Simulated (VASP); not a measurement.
# WSeS in VASP: single point with PBEsol+D4

Aim: the single point of WSeS with PBEsol+D4.

All numbers are computed with VASP 6.6.1; they aren't measurements. Logs are shortened: lines on timing, memory, paths and dates and some standing lists are left out, and cuts for length are marked.

### 1 The structure

The cell holds a slab with vacuum, 3 atoms: a = 3.213 Å, b = 3.213 Å, c = 25.980 Å, α = 90.00°, β = 90.00°, γ = 120.00°.

The cell was built by a generator and needn't be a form met in nature.

### 2 Single point, PBEsol+D4

INCAR

```
SYSTEM = WSeS
PREC     = Accurate       ! precision mode
ENCUT    = 520            ! plane-wave cutoff, eV
EDIFF    = 1E-6           ! SCF threshold, eV
ISMEAR   = 0              ! smearing method
SIGMA    = 0.04           ! smearing width, eV
LREAL    = .FALSE.        ! projectors in reciprocal space
LASPH    = .TRUE.         ! aspherical terms in the spheres
NELM     = 100            ! most SCF steps
ALGO     = Fast           ! electronic algorithm
ISIF     = 2              ! what is computed and relaxed
LWAVE    = .FALSE.        ! write WAVECAR
LCHARG   = .TRUE.         ! write CHGCAR
LDIPOL   = .TRUE.       
IDIPOL   = 3            
DIPOL    = 0.5 0.5 0.345
GGA      = PS             ! functional
IVDW     = 13             ! dispersion correction
LELF     = .TRUE.         ! ELF
LVHAR    = .TRUE.       
LVACPOTAV= .TRUE.       
NBANDS   = 20             ! bands
```

KPOINTS

```
Automatic mesh
0
G
  12 12 1
  0 0 0
```

POSCAR

```
WSeS
1.0
    3.2130557320      0.0000000000      0.0000000000
   -1.6065278660      2.7825878877      0.0000000000
    0.0000000000      0.0000000000     25.9800000000
S W Se
1 1 1
Direct
    0.6666666667      0.3333333333      0.2835406127
    0.3333333333      0.6666666667      0.3423932937
    0.6666666667      0.3333333333      0.4078844138
```

Potentials or basis: VASP PAW PBE potentials, release 64 (S, W_sv, Se).

Launch:

```sh
> cat potpaw_PBE.64/S/POTCAR potpaw_PBE.64/W_sv/POTCAR potpaw_PBE.64/Se/POTCAR > POTCAR
> mpirun -np 1 vasp_std > vasp.out
```

OUTCAR:

```text
SYSTEM = WSeS
   PREC = Accurate
   ENCUT = 520
   EDIFF = 1E-6
   ISMEAR = 0
   LREAL = .FALSE.
   LASPH = .TRUE.
   NELM = 100
   ISIF = 2
   GGA = PS
   IVDW = 13

 ion  position               nearest neighbor table
   1  0.667  0.333  0.284-   2 2.40   2 2.40   2 2.40
   2  0.333  0.667  0.342-   1 2.40   1 2.40   1 2.40   3 2.52   3 2.52   3 2.52
   3  0.667  0.333  0.408-   2 2.52   2 2.52   2 2.52

  LATTYP: Found a hexagonal cell.
 ALAT       =     3.2130557320
 C/A-ratio  =     8.0857607732

  Lattice vectors:

 A1 = (   3.2130557320,   0.0000000000,   0.0000000000)
 A2 = (  -1.6065278660,   2.7825878877,   0.0000000000)
 A3 = (   0.0000000000,   0.0000000000,  25.9800000000)

Analysis of symmetry for initial positions (statically):
=====================================================================
 Subroutine PRICEL returns:
 Original cell was already a primitive cell.

 Routine SETGRP: Setting up the symmetry group for a
 hexagonal supercell.

 Subroutine GETGRP returns: Found  6 space group operations
 (whereof  6 operations were pure point group operations)
 out of a pool of 24 trial point group operations.

The static configuration has the point symmetry C_3v.

Analysis of symmetry for dynamics (positions and initial velocities):
=====================================================================
 Subroutine PRICEL returns:
 Original cell was already a primitive cell.

 Routine SETGRP: Setting up the symmetry group for a
 hexagonal supercell.

 Subroutine GETGRP returns: Found  6 space group operations
 (whereof  6 operations were pure point group operations)
 out of a pool of 24 trial point group operations.

The dynamic configuration has the point symmetry C_3v.

 Subroutine INISYM returns: Found  6 space group operations
 (whereof  6 operations are pure point group operations),
 and found     1 'primitive' translations

----------------------------------------------------------------------------------------

                                     Primitive cell

  volume of cell :     232.2770

  direct lattice vectors                    reciprocal lattice vectors
     3.213055732  0.000000000  0.000000000     0.311230207  0.179688844  0.000000000
    -1.606527866  2.782587888  0.000000000     0.000000000  0.359377687  0.000000000
     0.000000000  0.000000000 25.980000000     0.000000000  0.000000000  0.038491147

  length of vectors
     3.213055732  3.213055732 25.980000000     0.359377687  0.359377687  0.038491147

  position of ions in fractional coordinates (direct lattice)
     0.666666667  0.333333333  0.283540613
     0.333333333  0.666666667  0.342393294
     0.666666667  0.333333333  0.407884414

  ion indices of the primitive-cell ions
   primitive index   ion index
                 1           1
                 2           2
                 3           3

----------------------------------------------------------------------------------------

 KPOINTS: Automatic mesh

Automatic generation of k-mesh.
 Grid dimensions read from file:
 generate k-points for:   12   12    1

 Generating k-lattice:

  Cartesian coordinates                     Fractional coordinates (reciprocal lattice)
     0.025935851  0.014974070  0.000000000     0.083333333  0.000000000  0.000000000
     0.000000000  0.029948141  0.000000000     0.000000000  0.083333333  0.000000000
     0.000000000  0.000000000  0.038491147     0.000000000  0.000000000  1.000000000

  Length of vectors
     0.029948141  0.029948141  0.038491147

  Shift w.r.t. Gamma in fractional coordinates (k-lattice)
     0.000000000  0.000000000  0.000000000

 Subroutine IBZKPT returns following result:
 ===========================================

 Found     19 irreducible k-points:

 Following reciprocal coordinates:
            Coordinates               Weight
  0.000000  0.000000  0.000000      1.000000
  0.083333  0.000000  0.000000      6.000000
  0.166667  0.000000  0.000000      6.000000
  0.250000  0.000000  0.000000      6.000000
  0.333333  0.000000  0.000000      6.000000
  0.416667  0.000000  0.000000      6.000000
[... 11 lines left out ...]
  0.333333  0.250000  0.000000     12.000000
  0.333333  0.333333  0.000000      2.000000
   k-points           NKPTS =     19   k-points in BZ     NKDIM =     19   number of bands    NBANDS=     20
   number of dos      NEDOS =    301   number of ions     NIONS =      3
   total plane-waves  NPLWV = 112896
   dimension x,y,z NGX =    24 NGY =   24 NGZ =  196
   dimension x,y,z NGXF=    48 NGYF=   48 NGZF=  392
   ions per type =               1   1   1
   NGX,Y,Z   is equivalent  to a cutoff of  12.42, 12.42, 12.54 a.u.
   NGXF,Y,Z  is equivalent  to a cutoff of  24.84, 24.84, 25.08 a.u.
 SYSTEM =  WSeS
   PREC   = accura    normal or accurate (medium, high low for compatibility)
   ISTART =      0    job   : 0-new  1-cont  2-samecut
   ICHARG =      2    charge: 1-file 2-atom 10-const
   ISPIN  =      1    spin polarized calculation?
   LNONCOLLINEAR =      F non collinear calculations
   LSORBIT =      F    spin-orbit coupling
   LASPH  =      T    aspherical Exc in radial PAW
   ENCUT  =  520.0 eV  38.22 Ry    6.18 a.u.   5.97  5.97 48.31*2*pi/ulx,y,z
   NELM   =    100;   NELMIN=  2; NELMDL= -5     # of ELM steps
   EDIFF  = 0.1E-05   stopping-criterion for ELM
   LREAL  =      F    real-space projection
   EDIFFG = 0.1E-04   stopping-criterion for IOM
   NSW    =      0    number of steps for IOM
   IBRION =     -1    ionic relax: 0-MD 1-quasi-New 2-CG
   NFREE  =      0    steps in history (QN), initial steepest desc. (CG)
   ISIF   =      2    stress and relaxation
   ISYM   =      2    0-nonsym 1-usesym 2-fastsym
   POTIM  = 0.5000    time-step for ionic-motion
   TEBEG  =    0.0;   TEEND  =   0.0 temperature during run
   PSTRESS=    0.0 pullay stress
   NELECT =      26.0000    total number of electrons
   NUPDOWN=      -1.0000    fix difference up-down
   EMIN   =  10.00;   EMAX   =-10.00  energy-range for DOS
   EFERMI =   0.00;   METHOD = LEGACY
   ISMEAR =     0;   SIGMA  =   0.04  broadening in eV -4-tet -1-fermi 0-gaus
   EFERMI_NEDOS =   21; number of points for ismear=-14 and -15
   IALGO  =     68    algorithm
   IMIX   =      4    mixing-type and parameters
     AMIX     =   0.40;   BMIX     =  1.00
     AMIX_MAG =   1.60;   BMIX_MAG =  1.00
  volume/ion in A,a.u.               =      77.43       522.49
  Fermi-wavevector in a.u.,A,eV,Ry     =   0.788976  1.490949  8.469399  0.622483
  Thomas-Fermi vector in A             =   1.894025
   LORBIT       =      0    0 simple, 1 ext, 2 COOP (PROOUT), +10 PAW based schemes
   GGA     = PS    functional components
   LHFCALC =     F    Hartree Fock is set to
   AEXX    =    0.0000 exact exchange contribution
   IVDW    =    13    specifies the selected vdW correction
   LEPSILON=     F    determine dielectric tensor
   LRPA    =     F    only Hartree local field effects (RPA)
 non-spin polarized calculation
 RMM-DIIS sequential band-by-band and
 Gauss-broadening in eV      SIGMA  =   0.04
  energy-cutoff  :      520.00
  volume of cell :      232.28
 maximum number of plane-waves:      6336
 NGX is ok and might be reduce to    24
   NGX = 11   NGY = 11   NGZ = 97

 dipolmoment           0.000000      0.000000      0.000016 electrons x Angstroem

 number of electron      26.0000004 magnetization

 dipolmoment           0.000000      0.000000     -0.033408 electrons x Angstroem

 Free energy of the ion-electron system (eV)
  ---------------------------------------------------
  ext. energy  EPLUGINS =         0.00000000
  ---------------------------------------------------
  free energy    TOTEN  =       -24.21328009 eV

  energy without entropy =      -24.21328009  energy(sigma->0) =      -24.21328009

 E-fermi :  -2.2859     XC(G=0):  -3.0652

 val. band max:       -2.5937985356   @ k =   0.3333   0.3333   0.0000
 cond. band min:      -0.7947844730   @ k =   0.3333   0.3333   0.0000
 fundamental gap:      1.7990140625
 Fermi energy:        -2.2859220766

 k-point     1 :       0.0000    0.0000    0.0000
  band No.  band energies     occupation
      1     -76.4893      2.00000
      2     -40.7602      2.00000
      3     -40.5926      2.00000
      4     -40.5926      2.00000
      5     -17.5034      2.00000
      6     -15.9211      2.00000
[... 12 lines left out ...]
     19       2.6523      0.00000
     20       2.9330      0.00000

 k-point     2 :       0.0833    0.0000    0.0000
  band No.  band energies     occupation
      1     -76.4883      2.00000
      2     -40.7564      2.00000
      3     -40.6135      2.00000
      4     -40.5975      2.00000
      5     -17.3898      2.00000
      6     -15.8706      2.00000
[... 12 lines left out ...]
     19       2.9411      0.00000
     20       3.1083      0.00000

 k-point     3 :       0.1667    0.0000    0.0000
  band No.  band energies     occupation
      1     -76.4856      2.00000
      2     -40.7458      2.00000
      3     -40.6700      2.00000
      4     -40.6107      2.00000
      5     -17.0645      2.00000
      6     -15.7269      2.00000
[... 12 lines left out ...]
     19       3.4038      0.00000
     20       3.4896      0.00000

 k-point     4 :       0.2500    0.0000    0.0000
  band No.  band energies     occupation
      1     -76.4819      2.00000
      2     -40.7463      2.00000
      3     -40.7314      2.00000
      4     -40.6287      2.00000
      5     -16.5758      2.00000
      6     -15.5151      2.00000
[... 314 lines left out ...]
 k-point    18 :       0.3333    0.2500    0.0000
  band No.  band energies     occupation
      1     -76.4732      2.00000
      2     -40.8437      2.00000
      3     -40.7523      2.00000
      4     -40.6971      2.00000
      5     -15.1061      2.00000
      6     -14.8746      2.00000
[... 12 lines left out ...]
     19       4.9334      0.00000
     20       6.3070      0.00000

 k-point    19 :       0.3333    0.3333    0.0000
  band No.  band energies     occupation
      1     -76.4727      2.00000
      2     -40.8200      2.00000
      3     -40.7888      2.00000
      4     -40.6952      2.00000
      5     -15.0115      2.00000
      6     -14.8236      2.00000
[... 12 lines left out ...]
     19       4.2876      0.00000
     20       6.5819      0.00000

------------------------ aborting loop because EDIFF is reached ----------------------------------------

  DFT-D4 for vdW energy calculation

  Edisp (eV):   -0.54760

  FORCE on cell =-STRESS in cart. coord.  units (eV):
  Direction    XX          YY          ZZ          XY          YZ          ZX
  --------------------------------------------------------------------------------------
  -------------------------------------------------------------------------------------
  Total      -0.59565    -0.59565     0.12368     0.00000     0.00000     0.00000
  in kB      -4.10864    -4.10864     0.85309     0.00000     0.00000     0.00000
  external pressure =       -2.45 kB  Pullay stress =        0.00 kB

 VOLUME and BASIS-vectors are now :
 -----------------------------------------------------------------------------
  energy-cutoff  :      520.00
  volume of cell :      232.28
      direct lattice vectors                 reciprocal lattice vectors
     3.213055732  0.000000000  0.000000000     0.311230207  0.179688844  0.000000000
    -1.606527866  2.782587888  0.000000000     0.000000000  0.359377687  0.000000000
     0.000000000  0.000000000 25.980000000     0.000000000  0.000000000  0.038491147

 POSITION                                       TOTAL-FORCE (eV/Angst)
 -----------------------------------------------------------------------------------
      1.60653      0.92753      7.36639         0.000000      0.000000     -0.020558
     -0.00000      1.85506      8.89538        -0.000000     -0.000000     -0.041138
      1.60653      0.92753     10.59684        -0.000000     -0.000000      0.061696
 -----------------------------------------------------------------------------------
    total drift:                                0.000000      0.000000      0.000249

  FREE ENERGIE OF THE ION-ELECTRON SYSTEM (eV)
  ---------------------------------------------------
  free  energy   TOTEN  =       -24.7608799235 eV

  energy  without entropy=      -24.7608799235  energy(sigma->0) =      -24.76087992

 vacuum level on the upper side and lower side of the slab         2.527         3.203
```

Run time: 3.7 min. Hardware: 1 thread of AMD EPYC 7R43 (Zen 3), shared host; peak memory 0.35 GiB.

Results:

```
Free energy                            : -24.7609 eV
Largest force                          : 0.062 eV/Å
Band gap on the k mesh                 : 1.80 eV, direct
Dispersion energy per atom             : -0.183 eV
Ionisation potential of the upper face : 5.12 eV
```

Forces on the atoms (eV/Å):
```
S    0.000  0.000 -0.021
W    0.000  0.000 -0.041
Se   0.000  0.000  0.062
```

Caveat: the PAW data sets were made with another functional, which shifts forces and pressure a little; spin-orbit coupling is left out, which moves the levels of the heavy elements.
